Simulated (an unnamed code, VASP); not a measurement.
# PN in two plane-wave programs, part 2 of 2

One calculation is typed for both programs; each brings its own data sets. How far apart do they land? The cell is generated by rule, not measured, and may not be a known phase. The cell is taken from a series of runs on this material, whose earlier steps may have relaxed, scaled, displaced or heated it; both programs get it as it stands.

VASP 6.6.1 and the unnamed code.

So far: The structure; VASP: zone-centre phonons, PBEsol.

The structure was built from a prototype and need not be the compound's stable phase.

## Step 3: unnamed code: zone-centre phonons, PBEsol

Level of this step: the unnamed code beside VASP: Kohn-Sham DFT, plane waves, PBEsol (unnamed code).

The unnamed code runs on its default PAW (the set named soft_2) files.

The same cell, functional and mesh now go to the unnamed code, which takes its cutoff from its data sets.

input.yaml reads:

```yaml
crystal:
  lattice:
    - [-1.3096779695, 2.650037596, 2.2201179224]
    - [1.3096779695, -2.650037596, 2.2201179224]
    - [1.3096779695, 2.650037596, -2.2201179224]
  atoms:
    - { symbol: P, position: [0.3931336589, 0.8931336589, 0.5] }
    - { symbol: "N", position: [0.1644142874, 0.1644142874, 0.0] }
kpoints:
  mp_grid: { grid: [14, 14, 14] }
hamiltonian:
  xc: pbesol
scf:
  occupations: { method: fixed }
output:
  eigenvalues: true
phonons:
  method: dfpt
  dielectric: true
  rigid_motions: translations
```

The run is started by

```
dft run input.yaml --threads 4 --pin off --max-ram 7168MiB --backend cpu --events-out ev --progress --plain --runs-dir out
```

Numbers of over 12 decimals in the logs are rounded to 6 here.

What it wrote:

```text
Engine: dft, aarch64-unknown-linux-gnu
Pseudopotentials: kind: paw
Pseudopotential: P, paw, valence charge 5, recommended cutoff 420 eV (normal), P.paw
Pseudopotential: N, paw, valence charge 5, recommended cutoff 420 eV (normal), N.paw
Functional definition: PBEsol
  exchange = pbesol_x
  correlation = pbesol_c
Crystal: 2 atoms, lattice volume = 30.821 Å³
Basis set: ecut = 420 eV, 615 PW (Γ), exchange–correlation on 50×50×50 points (8 copies of the dense FFT grid, shifted against one another)
Bands: 9, of which v1, the nominal top of the filled ones, is band 5 counted from 1 (4 counted from 0)
Symmetry: 4 space group operations
k-points: 1376 of 2744 (irreducible under 1 space group operation, time reversal used)
Non-local potential: P, projectors of the file, l = 0: 2, l = 1: 2, l = 2: 2
Non-local potential: N, projectors of the file, l = 0: 2, l = 1: 2, l = 2: 1
PAW form: soft (Blöchl's): semilocal exchange-correlation on the pseudo side does not see the compensation charge
PAW frozen core: P, regenerated for the run's functional, and the local potential with it (the file was generated under x = pbe(κ = 0.804, μ = 0.219515), c = pbe(β = 0.066725))
PAW frozen core: N, regenerated for the run's functional, and the local potential with it (the file was generated under x = pbe(κ = 0.804, μ = 0.219515), c = pbe(β = 0.066725))
PAW one-centre angular grid: P, 110 points (default); XC on 64 Gauss nodes
PAW one-centre angular grid: N, 110 points (default); XC on 64 Gauss nodes
Initial density: superposition of atomic densities (neutral atoms: chi_scale 0, normalization atom), corrected by the library's trained network
Initial wavefunctions: pseudopotential atomic-orbital guess
Functional: x = pbesol(κ = 0.804, μ = 0.123457), c = pbesol(β = 0.046)
SCF iter   1: F=—  HF=-1117.880795 eV  |F-HF|=—  |Δ(HF+E_count)|=         —  Δρ=1.06e-2  dr2=3.41e-2  ethr=1.77e-3  ⟨swp⟩=5.0  Hψ=85631  notcnv=0  defer=2752
preconditioner: auto → none  [insulator: Δε(μ)=0.397 eV  Ē_g=13.399 eV  n_scr=4 (ndim 8)  ℏωp=21.2 eV  f_vac=0.000  ε∞_Penn≈3.5]
SCF iter   2: F=—  HF=-1117.871681 eV  |F-HF|=—  |Δ(HF+E_count)|=   9.11e-3  Δρ=4.84e-3  dr2=6.67e-3  ethr=3.41e-4  ⟨swp⟩=2.2  Hψ=27910  notcnv=0  defer=2752
SCF iter   3: F=—  HF=-1117.871017 eV  |F-HF|=—  |Δ(HF+E_count)|=   6.64e-4  Δρ=3.52e-3  dr2=3.74e-3  ethr=6.67e-5  ⟨swp⟩=3.0  Hψ=23063  notcnv=0  defer=2752
SCF iter   4: F=—  HF=-1117.870218 eV  |F-HF|=—  |Δ(HF+E_count)|=   8.00e-4  Δρ=6.21e-4  dr2=5.13e-5  ethr=3.74e-5  ⟨swp⟩=3.1  Hψ=21084  notcnv=0  defer=2752
SCF iter   5: F=—  HF=-1117.870237 eV  |F-HF|=—  |Δ(HF+E_count)|=   1.96e-5  Δρ=1.21e-4  dr2=1.75e-6  ethr=5.13e-7  ⟨swp⟩=2.7  Hψ=20823  notcnv=0  defer=2709
SCF iter   6: F=—  HF=-1117.870240 eV  |F-HF|=—  |Δ(HF+E_count)|=   2.20e-6  Δρ=2.33e-5  dr2=7.28e-8  ethr=1.75e-8  ⟨swp⟩=2.1  Hψ=17564  notcnv=0  defer=2407
SCF iter   7: F=—  HF=-1117.870240 eV  |F-HF|=—  |Δ(HF+E_count)|=   2.36e-8  Δρ=2.56e-6  dr2=1.40e-9  ethr=7.28e-10  ⟨swp⟩=2.1  Hψ=19149  notcnv=0  defer=2022
SCF iter   8: F=-1117.870240 eV  HF=-1117.870240 eV  |F-HF|=2.27e-13  |Δ(HF+E_count)|=  4.27e-11  Δρ=2.53e-7  dr2=1.32e-11  ethr=1.00e-12  ⟨swp⟩=11.6  Hψ=87889  notcnv=0
SCF 1 converged in 8 iterations: F = -1117.870240 eV  dr2 = 1.32e-11
  Residual-converged pass: ⟨swp⟩=1.0  Hψ=17895  notcnv=0  max |occ|·‖R‖ = 7.1e-9 eV (tolerance 1.0e-8 eV)  dr2=1.32e-11  dr2_onsite=1.67e-12  max |Δocc| = 0.0e0
  greatest PAW one-centre occupation: 0.820 electrons in one spin orbital (limit 2), on the P atom at site 0 (counted from 0), in its partial waves of l = 0
NSCF: frozen V_eff on 721 k-points
DFPT response loops at Γ: preconditioner auto → none (the input reference at scf.mixing.eps_inf says where Resta's filter doesn't serve); β = 0.50; Broyden in place of MSR1
── the response to a field inside a basis, on 14×14×14 k-points: an SCF that follows is theirs, and a resumed run solves both again ──
Bands: 6, of which v1, the nominal top of the filled ones, is band 5 counted from 1 (4 counted from 0)
k-points: 427 of 2744 (time reversal used)
Initial density: handed on by an earlier stage of this run
Initial wavefunctions: pseudopotential atomic-orbital guess (no wavefunctions were taken with the density)
Eigensolver: Dense (427 Hₖ)
SCF iter   1: F=—  HF=-1117.872588 eV  |F-HF|=—  |Δ(HF+E_count)|=         —  Δρ=3.26e-4  dr2=4.97e-6  ethr=1.00e-1
preconditioner: auto → none  [insulator: Δε(μ)=0.378 eV  Ē_g=9.454 eV  n_scr=4 (ndim 8)  ℏωp=21.2 eV  f_vac=0.000  ε∞_Penn≈6.0]
SCF iter   2: F=—  HF=-1117.872593 eV  |F-HF|=—  |Δ(HF+E_count)|=   4.71e-6  Δρ=1.60e-4  dr2=2.34e-6  ethr=4.97e-8
SCF iter   3: F=—  HF=-1117.872594 eV  |F-HF|=—  |Δ(HF+E_count)|=   1.46e-6  Δρ=8.96e-5  dr2=1.23e-6  ethr=2.34e-8
SCF iter   4: F=-1117.872594 eV  HF=-1117.872594 eV  |F-HF|=3.93e-9  |Δ(HF+E_count)|=   1.12e-7  Δρ=8.41e-6  dr2=6.57e-9  ethr=1.23e-8
SCF 1 converged in 4 iterations: F = -1117.872594 eV  dr2 = 6.57e-9
DFPT response loops at Γ: mixed as the last ones told, above
SCF converged after 8 iterations
Free energy (F): -1117.870240 eV
Harris-Foulkes:  -1117.870240 eV  (|F-HF|=2.27e-13)
Internal energy: -1117.870240 eV  (E = F + TS)
E sigma→0 (E₀):  -1117.870240 eV
Fermi energy:    4.829242 eV
--- Per-component energies (eV) ---
  E_band       = -21.942355
  E_kinetic    = 200.265045
  E_local      = -375.249622  (includes V_loc(G=0)·N_el)
  E_nonlocal   = 80.170051
  E_hartree    = 117.251213
  E_xc         = -119.257233
  E_vxc        = -134.969812  (∫ρ·V_xc dr)
  E_paw        = -676.437735  (= ΣΔE_a)
  E_vpaw       = -26.660525  (= ΣTr[D̂ρ^β])
  E_aug_tail   = 0.000096  (compensation charges beyond the density's cutoff)
  E_ewald      = -344.686249
  E_core_change = 0.074195  (= ΣΔE_core)
  E_smearing   = -0.000000  (= −TS)
  E_closure    = -0.000000  (closes the sum)
  Σ components = -1117.870240   (vs F -1117.870240, Δ=0.00e0)
--- Band table (eV; the first three rows and the last of 1376) ---
  k-point 0: bands = ["-13.5337", "-1.0249", "1.1817", "1.3422", "2.1694", "6.3909", "10.5407", "14.6124", "15.2308"]
  k-point 1: bands = ["-13.4441", "-1.0237", "0.6991", "1.2995", "2.4487", "6.4685", "10.9056", "13.8053", "15.2266"]
  k-point 2: bands = ["-13.1788", "-1.2178", "-0.1091", "1.2639", "2.9368", "6.6537", "11.5727", "12.6286", "14.8489"]
  k-point 1375: bands = ["-12.9555", "-2.5256", "-1.5918", "1.0008", "3.5020", "9.1238", "9.8205", "14.1425", "14.9144"]
--- Phonons (Γ-DFPT): 6 representative perturbations + reference, on 1376 of 2744 k-points (Σ response iterations 18) ---
  k mesh reduced under 1 symmetry operation, with k and −k counted as one. Each operation leaves every solved perturbation unchanged. A smaller set is not considered because the run solves the response to a homogeneous field
  ASR residual: 1.050e-4 → 0.000e0 eV/Å²; symmetrization residual: 2.348e-6 eV/Å²
  ASR residual per site (eV/Å²): 1.05e-4 8.77e-5
  Γ frequencies (cm⁻¹): 0.00 0.00 0.00 206.52 749.22 810.18
  ε∞ (high-frequency dielectric tensor):
       10.360114     0.000000     0.000000
        0.000000     6.666951     0.000000
        0.000000     0.000000     5.544224
  ε⁰ (static dielectric tensor: ions relaxed, cell fixed):
       17.537201     0.000000     0.000000
        0.000000     9.938392     0.000000
        0.000000     0.000000     6.211139
  ε⁰ − ε∞ (ionic part):
        7.177087     0.000000     0.000000
        0.000000     3.271441     0.000000
        0.000000     0.000000     0.666915
  softest optical mode at Γ: 206.52 cm⁻¹; the repairs (sum rule, projections) moved no ω² at Γ by more than (1.41 cm⁻¹)²
  Born effective charges Z* (e; rows j = field, columns β = displacement):
    site 0:
         4.93349    0.00000    0.00000
         0.00000    0.91812    0.00000
         0.00000    0.00000    1.62624
    site 1:
        -4.93349    0.00000    0.00000
         0.00000   -0.91812    0.00000
         0.00000    0.00000   -1.62624
  Z* charge neutrality: 1.156e-3 e pre-enforcement
  solved inside a basis spanned on kpoints, on 14×14×14 k-points, its susceptibility summed on 16×24×24: ε∞ is read to err by 3.2e-2, Z* by 2.9e-2 e (field_mesh: kpoints solves on kpoints); Z* is corrected for what the basis lacks
  optical modes at Γ without the LO–TO term, one row a degenerate level:
      ω (cm⁻¹)  modes    IR ((D/Å)²/amu)
        206.52      1             2.0163
        749.22      1            58.2182
        810.18      1             6.3259
  optical modes at Γ + LO–TO along q̂ = [1.0000, 0.0000, 0.0000]:
      ω (cm⁻¹)  modes    IR ((D/Å)²/amu)
        206.52      1             2.0163
        810.18      1             6.3259
        974.78      1            58.2182
  optical modes at Γ + LO–TO along q̂ = [0.0000, 1.0000, 0.0000]:
      ω (cm⁻¹)  modes    IR ((D/Å)²/amu)
        252.15      1             2.0163
        749.22      1            58.2182
        810.18      1             6.3259
  optical modes at Γ + LO–TO along q̂ = [0.0000, 0.0000, 1.0000]:
      ω (cm⁻¹)  modes    IR ((D/Å)²/amu)
        206.52      1             2.0163
        749.22      1            58.2182
        857.52      1             6.3259
```

Run time: 2.1 min. Hardware: 4 threads of Arm Neoverse V1, shared host; peak memory 1.6 GiB.

In the SCF lines HF is the Harris–Foulkes energy and dr2 the Hartree energy of the density residual, in eV; the loop may stop once dr2 is under the threshold and the program's other checks hold. Hψ counts applications of the Hamiltonian.

## Step 4: Comparison

Known differences besides the potentials themselves: fixed occupations in the unnamed code, narrow Gaussian smearing in VASP; VASP's response is taken on the typed mesh, the unnamed code refines its own for the field response alone; the cutoff is 420 eV in the unnamed code and 600 eV in VASP; the unnamed code makes its cores anew for this functional, VASP keeps those of its PBE data sets. Total energies have different zeros and are not compared.

The two programs side by side:

| quantity | unnamed code | VASP | difference |
| --- | --- | --- | --- |
| ε∞ xx | 10.36 | 10.39 | -0.24 % |
| ε∞ yy | 6.67 | 6.65 | +0.25 % |
| ε∞ zz | 5.54 | 5.55 | -0.03 % |
| Born charge of P1 (mean of the diagonal) (e) | 2.49 | 2.47 | +0.02 |
| Born charge of N2 (mean of the diagonal) (e) | -2.49 | -2.47 | -0.02 |
| optical mode 1 (cm⁻¹) | 206.5 | 210.5 | -1.89 % |
| optical mode 2 (cm⁻¹) | 749.2 | 752.2 | -0.39 % |
| optical mode 3 (cm⁻¹) | 810.2 | 807.8 | +0.30 % |

Modes are paired by rising frequency, not by their patterns, so a pair may set unlike modes beside each other; they are those without the splitting of longitudinal modes.

## Step 5: Outcome

```json
{
 "r.m.s. difference of the optical zone-centre modes, each program's sorted by frequency (zone-centre phonons, PBEsol)": "3.2 cm⁻¹",
 "difference in optical mode 1 (zone-centre phonons, PBEsol)": "-1.9 %"
}
```

What this shows: The r.m.s. difference of the optical zone-centre modes, each program's sorted by frequency is 3.2 cm⁻¹ (zone-centre phonons, PBEsol). Among the rows given in per cent, the largest difference of the zone-centre phonons, PBEsol pair is in optical mode 1, -1.9 %. Such differences can come from data sets, numerical settings and the points named under the comparisons, not from the functional's error against experiment.

[Lines on the potential files, build, host, timing and source positions are cut from VASP's logs without a mark.]

[Logs are printed without paths, hosts, clocks, repeated set-up lines and the standing remarks that a program may print on its own settings, such as how far it seeks lower states.]

[Hosts, paths, dates, database ids (printed as entryN), source tags and the programs' standing remarks are cut or masked in the printed files.]

[VASP runs that did not converge can be left out without a line of their own.]
